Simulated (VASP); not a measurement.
# VCr (Fd-3m) in VASP: a series of runs

Runs on VCr. Level: r2SCAN. Tasks: single point, relaxation of cell and atoms.

All numbers are computed with VASP 6.6.1; they aren't measurements. Logs are shortened: lines on timing, memory, paths and dates and some standing lists are left out, and cuts for length are marked.

**1. The crystal as given**

Symmetry: Fd-3m, No. 227, cubic system. The conventional cell has a = 5.786 Å, b = 5.786 Å, c = 5.786 Å, α = 90.00°, β = 90.00°, γ = 90.00°. V (site symmetry -43m) has 4 V at 2.51 Å and 4 Cr at 2.51 Å as nearest neighbours. Cr (site symmetry -43m) has 4 V at 2.51 Å and 4 Cr at 2.51 Å as nearest neighbours.

The cell was built by a generator and needn't be a form met in nature.

**2. Single point, r2SCAN**

Contents of POSCAR:

```
VCr
1.0
    0.0000000000      2.8931630381      2.8931630381
    2.8931630381      0.0000000000      2.8931630381
    2.8931630381      2.8931630381      0.0000000000
V Cr
2 2
Direct
    0.5000000000      0.5000000000      0.5000000000
    0.7500000000      0.7500000000      0.7500000000
    0.0000000000      0.0000000000      0.0000000000
    0.2500000000      0.2500000000      0.2500000000
```

Contents of INCAR.step1:

```
ALGO = Normal
EDIFF = 1E-4
ENCUT = 520
GGA = PE
ISMEAR = 0
LASPH = True
LCHARG = False
LREAL = False
LWAVE = True
NBANDS = 33
NELM = 80
PREC = Accurate
SIGMA = 0.1
```

Contents of INCAR.step2:

```
ALGO = Normal
EDIFF = 1E-7
ENCUT = 520
ISIF = 2
ISMEAR = 0
ISTART = 1
LASPH = True
LCHARG = True
LELF = True
LMIXTAU = True
LREAL = False
LVHAR = True
LWAVE = False
METAGGA = R2SCAN
NBANDS = 33
NELM = 80
PREC = Accurate
SIGMA = 0.1
```

Contents of KPOINTS:

```
k-points
0
Gamma
  6 6 6
```

Potentials or basis: VASP PAW PBE potentials, release 64 (V_sv, Cr_pv).

Launch:

```
cat potpaw_PBE.64/V_sv/POTCAR potpaw_PBE.64/Cr_pv/POTCAR > POTCAR
cp INCAR.step1 INCAR
mpirun -np 1 vasp_std > vasp.out
cp INCAR.step2 INCAR
mpirun -np 1 vasp_std > vasp.out
```

OUTCAR:

```text
EDIFF = 1E-7
   ENCUT = 520
   ISIF = 2
   ISMEAR = 0
   ISTART = 1
   LASPH = True
   LREAL = False
   METAGGA = R2SCAN
   NELM = 80
   PREC = Accurate

 ion  position               nearest neighbor table
   1  0.500  0.500  0.500-   2 2.51   4 2.51   4 2.51   4 2.51   4 2.51   2 2.51   2 2.51   2 2.51
                             3 2.89   3 2.89   3 2.89   3 2.89   3 2.89   3 2.89
   2  0.750  0.750  0.750-   1 2.51   3 2.51   1 2.51   1 2.51   1 2.51   3 2.51   3 2.51   3 2.51
                             4 2.89   4 2.89   4 2.89   4 2.89   4 2.89   4 2.89
   3  0.000  0.000  0.000-   2 2.51   4 2.51   2 2.51   2 2.51   2 2.51   4 2.51   4 2.51   4 2.51
                             1 2.89   1 2.89   1 2.89   1 2.89   1 2.89   1 2.89
   4  0.250  0.250  0.250-   1 2.51   3 2.51   3 2.51   3 2.51   3 2.51   1 2.51   1 2.51   1 2.51
                             2 2.89   2 2.89   2 2.89   2 2.89   2 2.89   2 2.89

  LATTYP: Found a face centered cubic cell.
 ALAT       =     5.7863260762

  Lattice vectors:

 A1 = (   0.0000000000,   2.8931630381,   2.8931630381)
 A2 = (   2.8931630381,   0.0000000000,   2.8931630381)
 A3 = (   2.8931630381,   2.8931630381,   0.0000000000)

Analysis of symmetry for initial positions (statically):
=====================================================================
 Subroutine PRICEL returns:
 Original cell was already a primitive cell.

 Routine SETGRP: Setting up the symmetry group for a
 face centered cubic supercell.

 Subroutine GETGRP returns: Found 48 space group operations
 (whereof 24 operations were pure point group operations)
 out of a pool of 48 trial point group operations.

The static configuration has the point symmetry T_d .
 The point group associated with its full space group is O_h .

Analysis of symmetry for dynamics (positions and initial velocities):
=====================================================================
 Subroutine PRICEL returns:
 Original cell was already a primitive cell.

 Routine SETGRP: Setting up the symmetry group for a
 face centered cubic supercell.

 Subroutine GETGRP returns: Found 48 space group operations
 (whereof 24 operations were pure point group operations)
 out of a pool of 48 trial point group operations.

The dynamic configuration has the point symmetry T_d .
 The point group associated with its full space group is O_h .

 Subroutine INISYM returns: Found 48 space group operations
 (whereof 24 operations are pure point group operations),
 and found     1 'primitive' translations

----------------------------------------------------------------------------------------

                                     Primitive cell

  volume of cell :      48.4338

  direct lattice vectors                    reciprocal lattice vectors
     0.000000000  2.893163038  2.893163038    -0.172821232  0.172821232  0.172821232
     2.893163038  0.000000000  2.893163038     0.172821232 -0.172821232  0.172821232
     2.893163038  2.893163038  0.000000000     0.172821232  0.172821232 -0.172821232

  length of vectors
     4.091550407  4.091550407  4.091550407     0.299335154  0.299335154  0.299335154

  position of ions in fractional coordinates (direct lattice)
     0.500000000  0.500000000  0.500000000
     0.750000000  0.750000000  0.750000000
     0.000000000  0.000000000  0.000000000
     0.250000000  0.250000000  0.250000000

  ion indices of the primitive-cell ions
   primitive index   ion index
                 1           1
                 2           2
                 3           3
                 4           4

----------------------------------------------------------------------------------------

 KPOINTS: k-points

Automatic generation of k-mesh.
 Grid dimensions read from file:
 generate k-points for:    6    6    6

 Generating k-lattice:

  Cartesian coordinates                     Fractional coordinates (reciprocal lattice)
    -0.028803539  0.028803539  0.028803539     0.166666667  0.000000000  0.000000000
     0.028803539 -0.028803539  0.028803539     0.000000000  0.166666667  0.000000000
     0.028803539  0.028803539 -0.028803539     0.000000000  0.000000000  0.166666667

  Length of vectors
     0.049889192  0.049889192  0.049889192

  Shift w.r.t. Gamma in fractional coordinates (k-lattice)
     0.000000000  0.000000000  0.000000000

 Subroutine IBZKPT returns following result:
 ===========================================

 Found     16 irreducible k-points:

 Following reciprocal coordinates:
            Coordinates               Weight
  0.000000  0.000000  0.000000      1.000000
  0.166667  0.000000  0.000000      8.000000
  0.333333  0.000000  0.000000      8.000000
  0.500000  0.000000  0.000000      4.000000
  0.166667  0.166667  0.000000      6.000000
  0.333333  0.166667  0.000000     24.000000
[... 8 lines left out ...]
 -0.333333  0.333333  0.166667     24.000000
 -0.333333  0.500000  0.166667     12.000000
   k-points           NKPTS =     16   k-points in BZ     NKDIM =     16   number of bands    NBANDS=     33
   number of dos      NEDOS =    301   number of ions     NIONS =      4
   total plane-waves  NPLWV =  27000
   dimension x,y,z NGX =    30 NGY =   30 NGZ =   30
   dimension x,y,z NGXF=    60 NGYF=   60 NGZF=   60
   ions per type =               2   2
   NGX,Y,Z   is equivalent  to a cutoff of  12.19, 12.19, 12.19 a.u.
   NGXF,Y,Z  is equivalent  to a cutoff of  24.38, 24.38, 24.38 a.u.
 SYSTEM =  unknown system
   PREC   = accura    normal or accurate (medium, high low for compatibility)
   ISTART =      1    job   : 0-new  1-cont  2-samecut
   ICHARG =      0    charge: 1-file 2-atom 10-const
   ISPIN  =      1    spin polarized calculation?
   LNONCOLLINEAR =      F non collinear calculations
   LSORBIT =      F    spin-orbit coupling
   LASPH  =      T    aspherical Exc in radial PAW
   ENCUT  =  520.0 eV  38.22 Ry    6.18 a.u.   7.61  7.61  7.61*2*pi/ulx,y,z
   NELM   =     80;   NELMIN=  2; NELMDL=  0     # of ELM steps
   EDIFF  = 0.1E-06   stopping-criterion for ELM
   LREAL  =      F    real-space projection
   EDIFFG = 0.1E-05   stopping-criterion for IOM
   NSW    =      0    number of steps for IOM
   IBRION =     -1    ionic relax: 0-MD 1-quasi-New 2-CG
   NFREE  =      0    steps in history (QN), initial steepest desc. (CG)
   ISIF   =      2    stress and relaxation
   ISYM   =      2    0-nonsym 1-usesym 2-fastsym
   POTIM  = 0.5000    time-step for ionic-motion
   TEBEG  =    0.0;   TEEND  =   0.0 temperature during run
   PSTRESS=    0.0 pullay stress
   NELECT =      50.0000    total number of electrons
   NUPDOWN=      -1.0000    fix difference up-down
   EMIN   =  10.00;   EMAX   =-10.00  energy-range for DOS
   EFERMI =   0.00;   METHOD = LEGACY
   ISMEAR =     0;   SIGMA  =   0.10  broadening in eV -4-tet -1-fermi 0-gaus
   EFERMI_NEDOS =   21; number of points for ismear=-14 and -15
   IALGO  =     38    algorithm
   IMIX   =      4    mixing-type and parameters
     AMIX     =   0.40;   BMIX     =  1.00
     AMIX_MAG =   1.60;   BMIX_MAG =  1.00
  volume/ion in A,a.u.               =      12.11        81.71
  Fermi-wavevector in a.u.,A,eV,Ry     =   1.654558  3.126661 37.246783  2.737561
  Thomas-Fermi vector in A             =   2.742805
   LORBIT       =      0    0 simple, 1 ext, 2 COOP (PROOUT), +10 PAW based schemes
   METAGGA = R2SCAN    functional components
   LHFCALC =     F    Hartree Fock is set to
   AEXX    =    0.0000 exact exchange contribution
   IVDW    =     0    specifies the selected vdW correction
   LEPSILON=     F    determine dielectric tensor
   LRPA    =     F    only Hartree local field effects (RPA)
 non-spin polarized calculation
 Gauss-broadening in eV      SIGMA  =   0.10
  energy-cutoff  :      520.00
  volume of cell :       48.43
 maximum number of plane-waves:      1315
   NGX = 15   NGY = 15   NGZ = 15

 number of electron      49.9999986 magnetization

 Free energy of the ion-electron system (eV)
  ---------------------------------------------------
  ext. energy  EPLUGINS =         0.00000000
  ---------------------------------------------------
  free energy    TOTEN  =       -58.08536159 eV

  energy without entropy =      -58.06961818  energy(sigma->0) =      -58.07748988

 E-fermi :  10.5021     XC(G=0): -14.6975

 val. band max:       10.4396534260   @ k =  -0.3333   0.1667   0.0000
 cond. band min:      10.5052916140   @ k =   0.1667   0.1667   0.0000
 fundamental gap:      0.0656381880
 Fermi energy:        10.5020620329

 k-point     1 :       0.0000    0.0000    0.0000
  band No.  band energies     occupation
      1     -55.6960      2.00000
      2     -55.4377      2.00000
      3     -33.8575      2.00000
      4     -33.8575      2.00000
      5     -33.8575      2.00000
      6     -33.5802      2.00000
[... 25 lines left out ...]
     32      13.7157      0.00000
     33      14.0508      0.00000

 k-point     2 :       0.1667    0.0000    0.0000
  band No.  band energies     occupation
      1     -55.6836      2.00000
      2     -55.4507      2.00000
      3     -33.8681      2.00000
      4     -33.8681      2.00000
      5     -33.8603      2.00000
      6     -33.5775      2.00000
[... 25 lines left out ...]
     32      13.5549      0.00000
     33      13.5549      0.00000

 k-point     3 :       0.3333    0.0000    0.0000
  band No.  band energies     occupation
      1     -55.6532      2.00000
      2     -55.4820      2.00000
      3     -33.8874      2.00000
      4     -33.8874      2.00000
      5     -33.8599      2.00000
      6     -33.5781      2.00000
[... 25 lines left out ...]
     32      13.3149      0.00000
     33      13.3150      0.00000

 k-point     4 :       0.5000    0.0000    0.0000
  band No.  band energies     occupation
      1     -55.6327      2.00000
      2     -55.5030      2.00000
      3     -33.8963      2.00000
      4     -33.8963      2.00000
      5     -33.8558      2.00000
      6     -33.5824      2.00000
[... 385 lines left out ...]
     32      13.3683      0.00000
     33      13.4561      0.00000

 k-point    15 :      -0.3333    0.3333    0.1667
  band No.  band energies     occupation
      1     -55.6005      2.00000
      2     -55.5356      2.00000
      3     -33.9289      2.00000
      4     -33.9206      2.00000
      5     -33.7825      2.00000
      6     -33.6716      2.00000
[... 25 lines left out ...]
     32      13.3440      0.00000
     33      13.7220      0.00000

 k-point    16 :      -0.3333    0.5000    0.1667
  band No.  band energies     occupation
      1     -55.5681      2.00000
      2     -55.5681      2.00000
      3     -33.9341      2.00000
      4     -33.9341      2.00000
      5     -33.7252      2.00000
      6     -33.7252      2.00000
[... 25 lines left out ...]
     32      13.1373      0.00000
     33      13.9787      0.00000

------------------------ aborting loop because EDIFF is reached ----------------------------------------

  FORCE on cell =-STRESS in cart. coord.  units (eV):
  Direction    XX          YY          ZZ          XY          YZ          ZX
  --------------------------------------------------------------------------------------
  -------------------------------------------------------------------------------------
  Total        0.3182277      0.3182277      0.3182277      0.0000000      0.0000000      0.0000000
  in kB       10.5268848     10.5268848     10.5268848      0.0000000      0.0000000      0.0000000
  external PRESSURE =      10.5268848 kB  Pullay stress =       0.0000000 kB

 VOLUME and BASIS-vectors are now :
 -----------------------------------------------------------------------------
  energy-cutoff  :      520.00
  volume of cell :       48.43
      direct lattice vectors                 reciprocal lattice vectors
     0.000000000  2.893163038  2.893163038    -0.172821232  0.172821232  0.172821232
     2.893163038  0.000000000  2.893163038     0.172821232 -0.172821232  0.172821232
     2.893163038  2.893163038  0.000000000     0.172821232  0.172821232 -0.172821232

 POSITION                                       TOTAL-FORCE (eV/Angst)
 -----------------------------------------------------------------------------------
      2.89316      2.89316      2.89316         0.000000     -0.000000     -0.000000
      4.33974      4.33974      4.33974        -0.000000     -0.000000     -0.000000
      0.00000      0.00000      0.00000         0.000000     -0.000000     -0.000000
      1.44658      1.44658      1.44658        -0.000000      0.000000      0.000000
 -----------------------------------------------------------------------------------
    total drift:                                0.000000     -0.000000     -0.000000

  FREE ENERGIE OF THE ION-ELECTRON SYSTEM (eV)
  ---------------------------------------------------
  free  energy   TOTEN  =       -58.0853615895 eV

  energy  without entropy=      -58.0696181804  energy(sigma->0) =      -58.07748988
```

It took 3.4 min on 1 thread of Intel Xeon Platinum 8375C at 2.90GHz (Ice Lake), shared host; peak memory 0.18 GiB.

What came out:

```
Free energy            : -58.0854 eV
Pressure               : 1.1 GPa
Band gap on the k mesh : none (metal or under the smearing width)
```

Levels at points of the mesh, in eV from the Fermi level:
```tsv
k point	band 22	band 23	band 24	band 25	band 26	band 27	band 28	band 29
(0.00, 0.00, 0.00)	-1.71	-1.71	0.01	0.01	0.01	1.94	1.94	2.79
(0.50, 0.00, 0.00)	-1.48	-1.48	-1.14	-1.13	-1.13	1.93	1.93	2.20
(0.50, 0.50, 0.00)	-1.01	0.38	0.38	0.49	0.49	1.51	1.51	1.57
```

Caveat: the PAW data sets were made with another functional, which shifts forces and pressure a little. Spin polarisation is off, so any magnetic state and its effect on volume and gap are missing.

**3. Relaxation of cell and atoms, r2SCAN**

This run uses another cell than the first one, of 12.66 Å³/atom, 1.046 times its volume.

Contents of POSCAR:

```
VCr
1.0
    0.0000000000      2.9365890107      2.9365890107
    2.9365890107      0.0000000000      2.9365890107
    2.9365890107      2.9365890107      0.0000000000
V Cr
2 2
Direct
    0.5000000000      0.5000000000      0.5000000000
    0.7500000000      0.7500000000      0.7500000000
    0.0000000000      0.0000000000      0.0000000000
    0.2500000000      0.2500000000      0.2500000000
```

Contents of INCAR.step1:

```
ALGO = Normal ; EDIFF = 1E-4
ENCUT = 600 ; GGA = PE
ISMEAR = 0 ; LASPH = True
LCHARG = False ; LREAL = False
LWAVE = True ; NELM = 60
PREC = Accurate ; SIGMA = 0.1
```

Contents of INCAR.step2:

```
ALGO = Normal ; EDIFF = 1E-6
EDIFFG = -0.04 ; ENCUT = 600
IBRION = 2 ; ISIF = 3
ISMEAR = 0 ; ISTART = 1
LASPH = True ; LCHARG = False
LMIXTAU = True ; LREAL = False
LWAVE = False ; METAGGA = R2SCAN
NELM = 60 ; NSW = 90
PREC = Accurate ; SIGMA = 0.1
```

KPOINTS is that of step 2.

Potentials or basis: VASP PAW PBE potentials, release 64 (V_sv, Cr_pv).

Launch:

```
cat potpaw_PBE.64/V_sv/POTCAR potpaw_PBE.64/Cr_pv/POTCAR > POTCAR
cp INCAR.step1 INCAR
mpirun -np 1 vasp_std > vasp.out
cp INCAR.step2 INCAR
mpirun -np 1 vasp_std > vasp.out
```

Wall time 9.7 min (1 thread of Intel Xeon Platinum 8375C at 2.90GHz (Ice Lake), shared host); peak memory 0.23 GiB.

It converged, with:

```yaml
Free_energy: -58.0893 eV
Relaxed_volume: 12.16 Å³/atom
Relaxed_cell: a = 4.098 Å, b = 4.098 Å, c = 4.098 Å, α = 60.00°, β = 60.00°, γ = 60.00°
Space_group_after_relaxing_to_0.05_Å: Fd-3m (No. 227)
Energy_gained_by_relaxing: 14.4 meV/atom
Ionic_steps: 3
Pressure_after_relaxing: -0.1 GPa
Band_gap_on_the_k_mesh: none (metal or under the smearing width)
```

The path:
```
step  energy change (eV)  largest force (eV/Å)  pressure (GPa)  volume (Å³)
   1              0.0000                0.0000           -8.81        50.65
   2              0.0837                0.0000           16.45        45.71
   3             -0.0577                0.0000           -0.15        48.65
```

Final structure:
```
V Cr
1.0
     0.00000    2.89752    2.89752
     2.89752    0.00000    2.89752
     2.89752    2.89752    0.00000
V Cr
2 2
Direct
  0.50000 0.50000 0.50000
  0.75000 0.75000 0.75000
  0.00000 0.00000 0.00000
  0.25000 0.25000 0.25000
```

Levels at points of the mesh, in eV from the Fermi level:
```
           k point  band 22  band 23  band 24  band 25  band 26  band 27  band 28  band 29
(0.00, 0.00, 0.00)    -1.70    -1.70     0.01     0.01     0.01     1.93     1.93     2.78
(0.50, 0.00, 0.00)    -1.47    -1.47    -1.13    -1.12    -1.12     1.92     1.92     2.19
(0.50, 0.50, 0.00)    -1.00     0.37     0.37     0.49     0.49     1.50     1.50     1.55
```

Caveat: the PAW data sets were made with another functional, which shifts forces and pressure a little. Spin polarisation is off, so any magnetic state and its effect on volume and gap are missing.
